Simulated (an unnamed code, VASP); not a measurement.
# TiS2 (1T-TiS2 monolayer) in two plane-wave programs, part 2 of 2

One calculation is typed for both programs; each brings its own data sets. How far apart do they land? Of the first pair: The structure shown is the start of the unnamed-code relaxation below; VASP solves that cell, so the two are compared at the walk's first step.

VASP 6.6.1 and the unnamed code.

So far: The structure; the unnamed code: relaxation, PBE with D3(BJ); VASP: single point, PBE with D3(BJ), start cell, pair 1.

## (3) VASP: single point, PBE with D3(BJ), start cell, pair 1 (continued)

Level of this step: PBE with D3(BJ), no spin polarisation; plane waves and PAW (S, Ti_sv) (VASP).

Numbers of over 12 decimals in the logs are rounded to 6 here.

Parts of OUTCAR (step 3):

```text
ion  position               nearest neighbor table
   1  0.667  0.333  0.458-   3 2.51   3 2.51   3 2.51
   2  0.333  0.667  0.542-   3 2.51   3 2.51   3 2.51
   3  0.000  0.000  0.500-   1 2.51   1 2.51   2 2.51   1 2.51   2 2.51   2 2.51

  LATTYP: Found a hexagonal cell.
 ALAT       =     3.4100000000
 C/A-ratio  =    10.9131621701

 Subroutine GETGRP returns: Found 12 space group operations
 (whereof 12 operations were pure point group operations)

The static configuration has the point symmetry D_3d.

 Found     19 irreducible k-points:

   k-points           NKPTS =     19   k-points in BZ     NKDIM =     19   number of bands    NBANDS=     18

   dimension x,y,z NGX =    24 NGY =   24 NGZ =  250
   dimension x,y,z NGXF=    48 NGYF=   48 NGZF=  500

   ENCUT  =  400.0 eV  29.40 Ry    5.42 a.u.   5.56  5.56 60.69*2*pi/ulx,y,z

   NELECT =      24.0000    total number of electrons

 k-points in reciprocal lattice and weights: Automatic mesh
   0.00000000  0.00000000  0.00000000       0.007
   0.08333333 -0.00000000  0.00000000       0.042
   0.16666667 -0.00000000  0.00000000       0.042
   0.25000000  0.00000000  0.00000000       0.042
   0.33333333  0.00000000  0.00000000       0.042
   0.41666667  0.00000000  0.00000000       0.042
   0.50000000  0.00000000  0.00000000       0.021
   0.08333333  0.08333333  0.00000000       0.042
   0.16666667  0.08333333  0.00000000       0.083
[...]
0.33333333  0.25000000  0.00000000       0.083
   0.33333333  0.33333333  0.00000000       0.014

 dipolmoment           0.000000      0.000000      0.000004 electrons x Angstroem

 average (electrostatic) potential at core
       1 -95.1925       2 -95.1924       3 -86.0355

 E-fermi :  -4.1794

 k-point     1 :       0.0000    0.0000    0.0000
  band No.  band energies     occupation
    ...
      6     -16.3999      2.00000
      7      -8.5110      2.00000
      8      -6.2308      2.00000
      9      -6.2308      2.00000
     10      -5.7024      2.00000
     11      -3.9001      0.00748
     12      -3.9001      0.00748
     13      -3.5423      0.00001
     14      -3.5423      0.00001
     15      -3.3170      0.00000
    ...

 k-point     2 :       0.0833   -0.0000    0.0000
  band No.  band energies     occupation
    ...
      8      -6.5716      2.00000
      9      -6.2122      2.00000
     10      -5.4496      2.00000
     11      -4.5845      1.99940
     12      -4.2630      1.68367
     13      -3.4747      0.00000
     14      -3.2078      0.00000
     15      -3.0771      0.00000
     16      -1.1937      0.00000
     17      -0.9967      0.00000
    ...

 k-point     3 :       0.1667   -0.0000    0.0000
  band No.  band energies     occupation
    ...
      8      -7.0732      2.00000
      9      -6.1780      2.00000
     10      -5.6849      2.00000
     11      -5.2455      2.00000
     12      -4.6968      1.99994
     13      -3.5904      0.00002
     14      -2.8606      0.00000
     15      -2.7851      0.00000
     16      -1.5282      0.00000
     17      -1.0711      0.00000
    ...

 Edisp (eV)   -0.79046

  Total      -2.70243    -2.70244    -4.91775     0.00000    -0.00000     0.00000
  in kB     -11.55371   -11.55371   -21.02484     0.00000    -0.00000     0.00000
  external pressure =      -14.71 kB  Pullay stress =        0.00 kB

  energy-cutoff  :      400.00
  volume of cell :      374.75
      direct lattice vectors                 reciprocal lattice vectors
     3.410000000  0.000000000  0.000000000     0.293255132  0.169310908  0.000000000
    -1.705000000  2.953147000  0.000000000     0.000000000  0.338621816  0.000000000
     0.000000000  0.000000000 37.213883000     0.000000000  0.000000000  0.026871692

 POSITION                                       TOTAL-FORCE (eV/Angst)
 -----------------------------------------------------------------------------------
      1.70500      0.98438     17.05000         0.000000      0.000000      1.551167
      0.00000      1.96876     20.16388        -0.000000     -0.000000     -1.551167
      0.00000      0.00000     18.60694         0.000000      0.000000      0.000000
 -----------------------------------------------------------------------------------
    total drift:                               -0.000000      0.000512      0.001337

  FREE ENERGIE OF THE ION-ELECTRON SYSTEM (eV)
  ---------------------------------------------------
  free  energy   TOTEN  =       -20.5393085987 eV

  energy  without entropy=      -20.5331554119  energy(sigma->0) =      -20.53623201

 vacuum level on the upper side and lower side of the slab         1.728         1.728

 total charge
# of ion       s       p       d       tot
------------------------------------------
    1        1.360   2.321   0.000   3.681
    2        1.360   2.321   0.000   3.681
    3        2.172   6.156   1.730  10.058
--------------------------------------------------
tot          4.892  10.798   1.730  17.420

[... 3 further parts left out ...]
```

## (4) Differences

Known differences besides the potentials themselves: the unnamed code cuts the interaction across the vacuum, VASP repeats the sheet with a dipole correction (LDIPOL); the cutoff is 420 eV in the unnamed code and 400 eV in VASP. Total energies have different zeros and are not compared.

Forces (eV/Å; atoms numbered as in POSCAR):

```
atom       unnamed x, y, z          VASP x, y, z
  S1   0.000, 0.000, 1.564   0.000, 0.000, 1.551
  S2  0.000, 0.000, -1.564  0.000, 0.000, -1.551
 Ti3   0.000, 0.000, 0.000   0.000, 0.000, 0.000
```

The forces differ by 6.3 meV/Å r.m.s., which is 0.9 % of the r.m.s. force of 0.731 eV/Å (both taken over all components). Where the cell holds vacuum, a pressure given here is an average over it and none of the material.

## (5) the unnamed code: relaxation, PBE with D3(BJ)

This run makes the geometry at which the two programs are then compared.

The structure compared here is the end of the unnamed-code relaxation.

This is the run of step 2 again, met here at its other cell.

## (6) VASP: single point, PBE with D3(BJ), relaxed cell, pair 2

The same cell, functional, mesh and smearing now go to VASP, with its own data sets.

File INCAR:

```
SYSTEM = TiS2
PREC = Accurate
ENCUT = 400
EDIFF = 1E-06
NELM = 120
ISMEAR = -1
SIGMA = 0.05
LREAL = .FALSE.
ALGO = Normal
GGA = PE
IVDW = 12
NBANDS = 18
LASPH = .TRUE.
LORBIT = 11
LWAVE = .FALSE.
LCHARG = .FALSE.
ISIF = 2
LDIPOL = .TRUE.
IDIPOL = 3
DIPOL = 0.5 0.5 0.5
LVHAR = .TRUE.
GGA_COMPAT = .FALSE.
NELMDL = -8
```

File POSCAR:

```
TiS2
1.0
    3.3695368929      0.0000000000      0.0000000000
   -1.6847684465      2.9181045482      0.0000000000
    0.0000000000      0.0000000000     37.2138828937
S Ti
2 1
Direct
    0.6666666667      0.3333333333      0.4615280462
    0.3333333333      0.6666666667      0.5384719538
    0.0000000000      0.0000000000      0.5000000000
```

File KPOINTS:

```
Automatic mesh
0
Gamma
12 12 1
0 0 0
```

The projector-augmented-wave data sets are S and Ti_sv (PBE family, release 64).

Run with:

```
mpirun -np 1 vasp_std
```

What it wrote:

```text
[... set-up lines as in an earlier step ...]
 entering main loop
       N       E                     dE             d eps       ncg     rms          rms(c)
DAV:   1     0.164174627671E+03    0.16417E+03   -0.93364E+03   844   0.797E+02
DAV:   2     0.238395319608E+01   -0.16179E+03   -0.15585E+03   948   0.224E+02
DAV:   3    -0.227099093208E+02   -0.25094E+02   -0.24783E+02  1210   0.830E+01
DAV:   4    -0.236429475142E+02   -0.93304E+00   -0.93186E+00   950   0.157E+01
[...]
DAV:  27    -0.199421587732E+02   -0.29309E-05   -0.73107E-08   532   0.177E-03    0.234E-04
DAV:  28    -0.199421608533E+02   -0.20800E-05   -0.60472E-08   578   0.967E-04    0.277E-04
DAV:  29    -0.199421615120E+02   -0.65869E-06   -0.93529E-09   460   0.445E-04
   1 F= -.20774641E+02 E0= -.20772717E+02  d E =-.384983E-02
```

From OUTCAR (step 6):

```text
 Edisp (eV)   -0.83248

  Total      -0.08234    -0.08234    -0.05088     0.00000    -0.00000     0.00000
  in kB      -0.36054    -0.36054    -0.22276     0.00000    -0.00000     0.00000
  external pressure =       -0.31 kB  Pullay stress =        0.00 kB

 POSITION                                       TOTAL-FORCE (eV/Angst)
 -----------------------------------------------------------------------------------
      1.68477      0.97270     17.17525         0.000000     -0.000000     -0.017845
     -0.00000      1.94540     20.03863         0.000000      0.000000      0.017845
      0.00000      0.00000     18.60694        -0.000000      0.000000      0.000000
 -----------------------------------------------------------------------------------
    total drift:                                0.000000      0.000000      0.000000

  FREE ENERGIE OF THE ION-ELECTRON SYSTEM (eV)
  ---------------------------------------------------
  free  energy   TOTEN  =       -20.7746414376 eV

  energy  without entropy=      -20.7707916050  energy(sigma->0) =      -20.77271652

[... 1 part as in an earlier step ...]

[... 2 further parts left out ...]
[key lines of the parts left out:]
E-fermi :  -4.0036
```

## (7) Comparison

The largest component of a force difference here is 16 meV/Å. Where the cell holds vacuum, a pressure given here is an average over it and none of the material.

## (8) What came out

| Property | Result |
| --- | --- |
| r.m.s. force difference (single point, PBE with D3(BJ), start cell, pair 1) | 0.86 % of the r.m.s. force |
| r.m.s. force difference (single point, PBE with D3(BJ), relaxed cell, pair 2) | 7.4 meV/Å |

What this shows: The r.m.s. force difference is 7.4 meV/Å (single point, PBE with D3(BJ), relaxed cell, pair 2), within the 12 meV/Å picked in this series as the mark of a large difference. How closely two codes agree says nothing of how well the functional describes the real material.

[Lines on the potential files, build, host, timing and source positions are cut from VASP's logs without a mark.]

[Logs are printed without paths, hosts, clocks, repeated set-up lines and the standing remarks that a program may print on its own settings, such as how far it seeks lower states.]

[Hosts, paths, dates, database ids (printed as entryN), source tags and the programs' standing remarks are cut or masked in the printed files.]

[VASP runs that did not converge can be left out without a line of their own.]
